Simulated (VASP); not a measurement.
Input of a VASP 6.6.1 run:

The input INCAR:

```
  PREC = Accurate
  ENCUT = 520
  EDIFF = 1E-7
  ISMEAR = 0
  SIGMA = 0.1
  LREAL = F
  LASPH = T
  NELM = 100
  ALGO = Fast
  ISIF = 2
  LWAVE = F
  LCHARG = T
  GGA = PE
  LELF = T
  LVHAR = T
  NBANDS = 32
```

KPOINTS

```
regular mesh
0
Gamma
  4 4 4
```

POSCAR

```
Rh3C
1.0
    3.6332140000      0.0199740000     -0.0242840000
    0.0199740000      3.7614540000      0.0638180000
   -0.0242840000      0.0638180000      3.6377140000
Rh C
3 1
Direct
   -0.0109654730      0.4745932967      0.4593401569
    0.5429274675     -0.0073678464      0.5212695808
    0.4667711054      0.5051076108      0.9643936032
    1.0097141464      0.7807942227      1.0156134244
```

Potentials or basis: VASP PAW PBE potentials, release 64 (Rh_pv, C).

Launch:

```bash
$ cat potpaw_PBE.64/Rh_pv/POTCAR potpaw_PBE.64/C/POTCAR > POTCAR
$ mpirun -np 1 vasp_std > vasp.out
```

(1) Estimate the largest force.

(2) Estimate the pressure.

## Answers

(1) 2.002 eV/Å.

(2) 20.4 GPa.

Caveat: the k mesh is coarse (spacing up to 0.43 Å⁻¹), so the values aren't converged; so large a pressure means that the cell lies far from this level's equilibrium, or that cutoff or potentials fall short; forces of over 1 eV/Å show positions far from the minimum, so gaps and moduli don't describe the material at rest.

The PBE single point behind this (4 atoms in its input) took 36 s (wall time) on one MPI rank of Intel Xeon Platinum 8488C (Sapphire Rapids). The host was shared, so the time is rough.
